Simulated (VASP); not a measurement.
# LuZnSn (P6_3mc) in VASP: single point with r2SCAN

Aim: the single point of LuZnSn with r2SCAN.

Program: VASP 6.6.1. These are calculated values, not measurements. Logs are shortened: lines on timing, memory, paths and dates and some standing lists are left out, and cuts for length are marked.

**1. The cell of the first run**

It takes space group P6_3mc (No. 186, hexagonal). The conventional cell has a = 4.674 Å, b = 4.674 Å, c = 6.719 Å, α = 90.00°, β = 90.00°, γ = 120.00°. Within 4.0 Å of Lu (site symmetry 3m) lie 6 Zn at 3.06 to 3.31 Å and 6 Sn at 3.15 to 3.21 Å and 2 Lu at 3.36 Å. Within 3.6 Å of Zn (site symmetry 3m) lie 4 Sn at 2.71 to 3.07 Å and 6 Lu at 3.06 to 3.31 Å. Within 3.6 Å of Sn (site symmetry 3m) lie 4 Zn at 2.71 to 3.07 Å and 6 Lu at 3.15 to 3.21 Å.

**2. Single point, r2SCAN**

Input file POSCAR:

```
LuZnSn
1.0
    2.3371084812      4.0479906323      0.0000000000
   -2.3371084812      4.0479906323      0.0000000000
    0.0000000000      0.0000000000      6.7190579779
Lu Zn Sn
2 2 2
Direct
    0.0000000000      0.0000000000      0.2548476646
    0.0000000000      0.0000000000      0.7548476646
    0.3333333333      0.3333333333      0.0391306934
    0.6666666667      0.6666666667      0.5391306934
    0.3333333333      0.3333333333      0.4957216420
    0.6666666667      0.6666666667      0.9957216420
```

Input file INCAR.step1:

```
SYSTEM = LuZnSn
ALGO     = Normal         ! electronic algorithm
EDIFF    = 1E-4           ! SCF threshold, eV
ENCUT    = 520            ! plane-wave cutoff, eV
GGA      = PE             ! functional
ISMEAR   = -1             ! smearing method
LASPH    = .TRUE.         ! aspherical terms in the spheres
LCHARG   = .FALSE.        ! write CHGCAR
LREAL    = .FALSE.        ! projectors in reciprocal space
LWAVE    = .TRUE.         ! write WAVECAR
NBANDS   = 60             ! bands
NELM     = 60             ! most SCF steps
PREC     = Accurate       ! precision mode
SIGMA    = 0.0978         ! smearing width, eV
```

Input file INCAR.step2:

```
SYSTEM = LuZnSn
ALGO     = Normal         ! electronic algorithm
EDIFF    = 1E-6           ! SCF threshold, eV
ENCUT    = 520            ! plane-wave cutoff, eV
ISIF     = 2              ! what is computed and relaxed
ISMEAR   = -1             ! smearing method
ISTART   = 1            
LASPH    = .TRUE.         ! aspherical terms in the spheres
LCHARG   = .FALSE.        ! write CHGCAR
LMIXTAU  = .TRUE.       
LREAL    = .FALSE.        ! projectors in reciprocal space
LWAVE    = .FALSE.        ! write WAVECAR
METAGGA  = R2SCAN         ! meta-GGA
NBANDS   = 60             ! bands
NELM     = 60             ! most SCF steps
PREC     = Accurate       ! precision mode
SIGMA    = 0.0978         ! smearing width, eV
```

Input file KPOINTS:

```
k-points
0
G
  5 5 3
  0 0 0
```

Potentials or basis: VASP PAW PBE potentials, release 64 (Lu, Zn, Sn_d).

On the command line:

```console
$ cat potpaw_PBE.64/Lu/POTCAR potpaw_PBE.64/Zn/POTCAR potpaw_PBE.64/Sn_d/POTCAR > POTCAR
$ cp INCAR.step1 INCAR
$ mpirun -np 1 vasp_std > vasp.out
$ cp INCAR.step2 INCAR
$ mpirun -np 1 vasp_std > vasp.out
```

OUTCAR:

```text
SYSTEM = LuZnSn
   EDIFF = 1E-6
   ENCUT = 520
   ISIF = 2
   ISMEAR = -1
   ISTART = 1
   LASPH = .TRUE.
   LREAL = .FALSE.
   METAGGA = R2SCAN
   NELM = 60
   PREC = Accurate

 ion  position               nearest neighbor table
   1  0.000  0.000  0.255-   3 3.06   3 3.06   3 3.06   5 3.15   5 3.15   5 3.15   6 3.21   6 3.21
                             6 3.21   4 3.31   4 3.31   4 3.31   2 3.36   2 3.36
   2  0.000  0.000  0.755-   4 3.06   4 3.06   4 3.06   6 3.15   6 3.15   6 3.15   5 3.21   5 3.21
                             5 3.21   3 3.31   3 3.31   3 3.31   1 3.36   1 3.36
   3  0.333  0.333  0.039-   6 2.71   6 2.71   6 2.71   1 3.06   1 3.06   1 3.06   5 3.07   2 3.31
                             2 3.31   2 3.31
   4  0.667  0.667  0.539-   5 2.71   5 2.71   5 2.71   2 3.06   2 3.06   2 3.06   6 3.07   1 3.31
                             1 3.31   1 3.31
   5  0.333  0.333  0.496-   4 2.71   4 2.71   4 2.71   3 3.07   1 3.15   1 3.15   1 3.15   2 3.21
                             2 3.21   2 3.21
   6  0.667  0.667  0.996-   3 2.71   3 2.71   3 2.71   4 3.07   2 3.15   2 3.15   2 3.15   1 3.21
                             1 3.21   1 3.21

  LATTYP: Found a hexagonal cell.
 ALAT       =     4.6742169625
 C/A-ratio  =     1.4374724220

  Lattice vectors:

 A1 = (   2.3371084812,  -4.0479906323,   0.0000000000)
 A2 = (   2.3371084812,   4.0479906323,   0.0000000000)
 A3 = (   0.0000000000,   0.0000000000,   6.7190579779)

Analysis of symmetry for initial positions (statically):
=====================================================================
 Subroutine PRICEL returns:
 Original cell was already a primitive cell.

 Routine SETGRP: Setting up the symmetry group for a
 hexagonal supercell.

 Subroutine GETGRP returns: Found 12 space group operations
 (whereof  6 operations were pure point group operations)
 out of a pool of 24 trial point group operations.

The static configuration has the point symmetry C_3v.
 The point group associated with its full space group is C_6v.

Analysis of symmetry for dynamics (positions and initial velocities):
=====================================================================
 Subroutine PRICEL returns:
 Original cell was already a primitive cell.

 Routine SETGRP: Setting up the symmetry group for a
 hexagonal supercell.

 Subroutine GETGRP returns: Found 12 space group operations
 (whereof  6 operations were pure point group operations)
 out of a pool of 24 trial point group operations.

The dynamic configuration has the point symmetry C_3v.
 The point group associated with its full space group is C_6v.

 Subroutine INISYM returns: Found 12 space group operations
 (whereof  6 operations are pure point group operations),
 and found     1 'primitive' translations

----------------------------------------------------------------------------------------

                                     Primitive cell

  volume of cell :     127.1325

  direct lattice vectors                    reciprocal lattice vectors
     2.337108481  4.047990632  0.000000000     0.213939577  0.123518072  0.000000000
    -2.337108481  4.047990632  0.000000000    -0.213939577  0.123518072  0.000000000
     0.000000000  0.000000000  6.719057978     0.000000000  0.000000000  0.148830387

  length of vectors
     4.674216962  4.674216962  6.719057978     0.247036145  0.247036145  0.148830387

  position of ions in fractional coordinates (direct lattice)
     0.000000000  0.000000000  0.254847665
     0.000000000  0.000000000  0.754847665
     0.333333333  0.333333333  0.039130693
     0.666666667  0.666666667  0.539130693
     0.333333333  0.333333333  0.495721642
     0.666666667  0.666666667  0.995721642

  ion indices of the primitive-cell ions
   primitive index   ion index
                 1           1
                 2           2
                 3           3
                 4           4
                 5           5
                 6           6

----------------------------------------------------------------------------------------

 KPOINTS: k-points

Automatic generation of k-mesh.
 Grid dimensions read from file:
 generate k-points for:    5    5    3

 Generating k-lattice:

  Cartesian coordinates                     Fractional coordinates (reciprocal lattice)
     0.042787915  0.024703614  0.000000000     0.200000000  0.000000000  0.000000000
    -0.042787915  0.024703614  0.000000000     0.000000000  0.200000000  0.000000000
     0.000000000  0.000000000  0.049610129     0.000000000  0.000000000  0.333333333

  Length of vectors
     0.049407229  0.049407229  0.049610129

  Shift w.r.t. Gamma in fractional coordinates (k-lattice)
     0.000000000  0.000000000  0.000000000

 Subroutine IBZKPT returns following result:
 ===========================================

 Found     10 irreducible k-points:

 Following reciprocal coordinates:
            Coordinates               Weight
  0.000000  0.000000  0.000000      1.000000
  0.200000  0.000000  0.000000      6.000000
  0.400000  0.000000  0.000000      6.000000
  0.400000  0.200000  0.000000      6.000000
 -0.400000  0.200000  0.000000      6.000000
  0.000000  0.000000  0.333333      2.000000
  0.200000  0.000000  0.333333     12.000000
  0.400000  0.000000  0.333333     12.000000
  0.400000  0.200000  0.333333     12.000000
 -0.400000  0.200000  0.333333     12.000000
   k-points           NKPTS =     10   k-points in BZ     NKDIM =     10   number of bands    NBANDS=     60
   number of dos      NEDOS =    301   number of ions     NIONS =      6
   total plane-waves  NPLWV =  64800
   dimension x,y,z NGX =    36 NGY =   36 NGZ =   50
   dimension x,y,z NGXF=    72 NGYF=   72 NGZF=  100
   ions per type =               2   2   2
   NGX,Y,Z   is equivalent  to a cutoff of  12.80, 12.80, 12.37 a.u.
   NGXF,Y,Z  is equivalent  to a cutoff of  25.61, 25.61, 24.74 a.u.
 SYSTEM =  LuZnSn
   PREC   = accura    normal or accurate (medium, high low for compatibility)
   ISTART =      1    job   : 0-new  1-cont  2-samecut
   ICHARG =      0    charge: 1-file 2-atom 10-const
   ISPIN  =      1    spin polarized calculation?
   LNONCOLLINEAR =      F non collinear calculations
   LSORBIT =      F    spin-orbit coupling
   LASPH  =      T    aspherical Exc in radial PAW
   ENCUT  =  520.0 eV  38.22 Ry    6.18 a.u.   8.69  8.69 12.49*2*pi/ulx,y,z
   NELM   =     60;   NELMIN=  2; NELMDL=  0     # of ELM steps
   EDIFF  = 0.1E-05   stopping-criterion for ELM
   LREAL  =      F    real-space projection
   EDIFFG = 0.1E-04   stopping-criterion for IOM
   NSW    =      0    number of steps for IOM
   IBRION =     -1    ionic relax: 0-MD 1-quasi-New 2-CG
   NFREE  =      0    steps in history (QN), initial steepest desc. (CG)
   ISIF   =      2    stress and relaxation
   ISYM   =      2    0-nonsym 1-usesym 2-fastsym
   POTIM  = 0.5000    time-step for ionic-motion
   TEBEG  =    0.0;   TEEND  =   0.0 temperature during run
   PSTRESS=    0.0 pullay stress
   NELECT =     102.0000    total number of electrons
   NUPDOWN=      -1.0000    fix difference up-down
   EMIN   =  10.00;   EMAX   =-10.00  energy-range for DOS
   EFERMI =   0.00;   METHOD = LEGACY
   ISMEAR =    -1;   SIGMA  =   0.10  broadening in eV -4-tet -1-fermi 0-gaus
   EFERMI_NEDOS =   21; number of points for ismear=-14 and -15
   IALGO  =     38    algorithm
   IMIX   =      4    mixing-type and parameters
     AMIX     =   0.40;   BMIX     =  1.00
     AMIX_MAG =   1.60;   BMIX_MAG =  1.00
  volume/ion in A,a.u.               =      21.19       142.99
  Fermi-wavevector in a.u.,A,eV,Ry     =   1.521210  2.874671 31.484987  2.314081
  Thomas-Fermi vector in A             =   2.629956
   LORBIT       =      0    0 simple, 1 ext, 2 COOP (PROOUT), +10 PAW based schemes
   METAGGA = R2SCAN    functional components
   LHFCALC =     F    Hartree Fock is set to
   AEXX    =    0.0000 exact exchange contribution
   IVDW    =     0    specifies the selected vdW correction
   LEPSILON=     F    determine dielectric tensor
   LRPA    =     F    only Hartree local field effects (RPA)
 non-spin polarized calculation
  energy-cutoff  :      520.00
  volume of cell :      127.13
 maximum number of plane-waves:      3435
   NGX = 17   NGY = 17   NGZ = 25

 number of electron     101.9999976 magnetization

 Free energy of the ion-electron system (eV)
  ---------------------------------------------------
  ext. energy  EPLUGINS =         0.00000000
  ---------------------------------------------------
  free energy    TOTEN  =      -146.27996915 eV

  energy without entropy =     -146.19990936  energy(sigma->0) =     -146.23993925

 E-fermi :   5.8701     XC(G=0): -12.3320

 val. band max:        5.8408875387   @ k =   0.0000   0.0000   0.3333
 cond. band min:       5.9338014502   @ k =   0.0000   0.0000   0.3333
 fundamental gap:      0.0929139115
 Fermi energy:         5.8700628489

 k-point     1 :       0.0000    0.0000    0.0000
  band No.  band energies     occupation
      1     -52.6228      2.00000
      2     -52.6071      2.00000
      3     -22.7520      2.00000
      4     -22.7177      2.00000
      5     -22.7176      2.00000
      6     -22.6751      2.00000
[... 52 lines left out ...]
     59       8.1438      0.00000
     60       9.9292      0.00000

 k-point     2 :       0.2000    0.0000    0.0000
  band No.  band energies     occupation
      1     -52.6227      2.00000
      2     -52.6071      2.00000
      3     -22.7504      2.00000
      4     -22.7246      2.00000
      5     -22.7188      2.00000
      6     -22.6802      2.00000
[... 52 lines left out ...]
     59       9.9218      0.00000
     60      10.0979      0.00000

 k-point     3 :       0.4000    0.0000    0.0000
  band No.  band energies     occupation
      1     -52.6226      2.00000
      2     -52.6070      2.00000
      3     -22.7477      2.00000
      4     -22.7356      2.00000
      5     -22.7205      2.00000
      6     -22.6886      2.00000
[... 430 lines left out ...]
     59       9.8162      0.00000
     60      10.2269      0.00000

 k-point    10 :      -0.4000    0.2000    0.3333
  band No.  band energies     occupation
      1     -52.6187      2.00000
      2     -52.6108      2.00000
      3     -22.7233      2.00000
      4     -22.7151      2.00000
      5     -22.7002      2.00000
      6     -22.6941      2.00000
[... 52 lines left out ...]
     59       9.8819      0.00000
     60      10.2322      0.00000

------------------------ aborting loop because EDIFF is reached ----------------------------------------

  FORCE on cell =-STRESS in cart. coord.  units (eV):
  Direction    XX          YY          ZZ          XY          YZ          ZX
  --------------------------------------------------------------------------------------
  -------------------------------------------------------------------------------------
  Total        0.1828909      0.1828909      0.3002823      0.0000000      0.0000000     -0.0000000
  in kB        2.3048669      2.3048669      3.7842822      0.0000000      0.0000000     -0.0000000
  external PRESSURE =       2.7980053 kB  Pullay stress =       0.0000000 kB

 VOLUME and BASIS-vectors are now :
 -----------------------------------------------------------------------------
  energy-cutoff  :      520.00
  volume of cell :      127.13
      direct lattice vectors                 reciprocal lattice vectors
     2.337108481  4.047990632  0.000000000     0.213939577  0.123518072  0.000000000
    -2.337108481  4.047990632  0.000000000    -0.213939577  0.123518072  0.000000000
     0.000000000  0.000000000  6.719057978     0.000000000  0.000000000  0.148830387

 POSITION                                       TOTAL-FORCE (eV/Angst)
 -----------------------------------------------------------------------------------
      0.00000      0.00000      1.71234         0.000000     -0.000000      0.012745
      0.00000      0.00000      5.07187         0.000000     -0.000000      0.012745
      0.00000      2.69866      0.26292         0.000000      0.000000     -0.020337
      0.00000      5.39732      3.62245         0.000000     -0.000000     -0.020337
      0.00000      2.69866      3.33078         0.000000     -0.000000      0.007591
      0.00000      5.39732      6.69031        -0.000000     -0.000000      0.007591
 -----------------------------------------------------------------------------------
    total drift:                                0.000000     -0.000000     -0.040432

  FREE ENERGIE OF THE ION-ELECTRON SYSTEM (eV)
  ---------------------------------------------------
  free  energy   TOTEN  =      -146.2799691474 eV

  energy  without entropy=     -146.1999093566  energy(sigma->0) =     -146.23993925
```

Wall time 3.5 min (1 thread of Intel Xeon Platinum 8375C at 2.90GHz (Ice Lake), shared host); peak memory 0.31 GiB.

What came out:

| Property | Result |
| --- | --- |
| Free energy | -146.2800 eV |
| Pressure | 0.3 GPa |
| Largest force | 0.020 eV/Å |

Forces on the atoms (eV/Å):
```
Lu   0.000  0.000  0.013
Lu   0.000  0.000  0.013
Zn   0.000  0.000 -0.020
Zn   0.000  0.000 -0.020
Sn   0.000  0.000  0.008
Sn   0.000  0.000  0.008
```

Caveat: the PAW data sets were made with another functional, which shifts forces and pressure a little; spin-orbit coupling is left out, which moves the levels of the heavy elements.
